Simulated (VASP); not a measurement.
Given:

```
TaTi
1.0
    2.95541     0.00000     0.00000
    0.00000     2.95541     0.00000
    0.00000     0.00000     3.87370
Ti Ta
1 1
Cartesian
  1.47770   1.47770   1.93685
  0.00000   0.00000   0.00000
```

The numbers are results of PBE GGA, VASP's PBE PAW potentials (set 64) (plane waves; VASP), not measurements. Settings: 300 eV cut-off, 8×8×6 Γ-centred mesh, Fermi-Dirac smearing of 0.10 eV, potentials Ti_sv Ta_pv.

At this cut-off the stress carries a Pulay error, which pulls relaxed volumes low. Energy and stress use the plane-wave basis of the starting cell.

### Question
The ions, cell shape and volume are relaxed. Give the cell that the relaxation ends in.

### Answer

```
TaTi
1.0
    3.22682     0.00000     0.00000
    0.00000     3.22682     0.00000
    0.00000     0.00000     3.35502
Ti Ta
1 1
Direct
  0.50000   0.50000   0.50000
  0.00000   0.00000   0.00000
```
Space group P4/mmm (123), at a tolerance of 0.03 Å.

### Question
How do energy and volume change from the first to the last step?

### Answer
The energy (σ→0) changes by -45.2 meV/atom and the volume by +3.2 %, in 17 ionic steps.

| step | E(σ→0) (eV) | max force (eV/Å) | pressure (GPa) | volume (Å³) |
|---|---|---|---|---|
| 1 | -19.2910 | 0.000 | 9.24 | 33.83 |
| 2 | -19.2259 | 0.000 | -10.99 | 38.84 |
| 3 | -19.3420 | 0.000 | -0.22 | 35.82 |
| 4 | -19.3421 | 0.000 | -0.07 | 35.78 |
| 5 | -19.3421 | 0.000 | 0.10 | 35.74 |
| 6 | -19.3424 | 0.000 | 0.08 | 35.73 |
| 7 | -19.3434 | 0.000 | 0.06 | 35.69 |
| 8 | -19.3474 | 0.000 | 0.05 | 35.58 |
| 9 | -19.3656 | 0.000 | 0.09 | 35.31 |
| 10 | -19.3802 | 0.000 | 1.76 | 34.53 |
| 11 | -19.3807 | 0.000 | 1.48 | 34.59 |
| 12 | -19.3812 | 0.000 | 0.85 | 34.70 |
| 13 | -19.3812 | 0.000 | 0.89 | 34.69 |
| 14 | -19.3814 | 0.000 | 0.79 | 34.72 |
| 15 | -19.3816 | 0.000 | 0.44 | 34.81 |
| 16 | -19.3813 | 0.000 | -0.22 | 34.98 |
| 17 | -19.3814 | 0.000 | -0.06 | 34.93 |

The structure was generated: TaTi was put into an ordered model structure, which need not be its known phase. This run relaxes it. It ends close to the cubic CsCl-type cell. The small difference left between a and c may be an artefact, since the starting cell's basis and the 8×8×6 mesh treat the two axes unequally. Symmetry was kept, so distortions that lower it aren't found. The k-mesh is coarse (spacing up to 0.31 per Å, 2π included), so the numbers may not be converged in it. The run is one of a series of settings (EDIFFG = -0.01, IBRION = 2, ISIF = 3, NSW = 50 against the base run), some of them coarse on purpose. The electron count is odd and the run is not spin-polarised, which forces a metal.
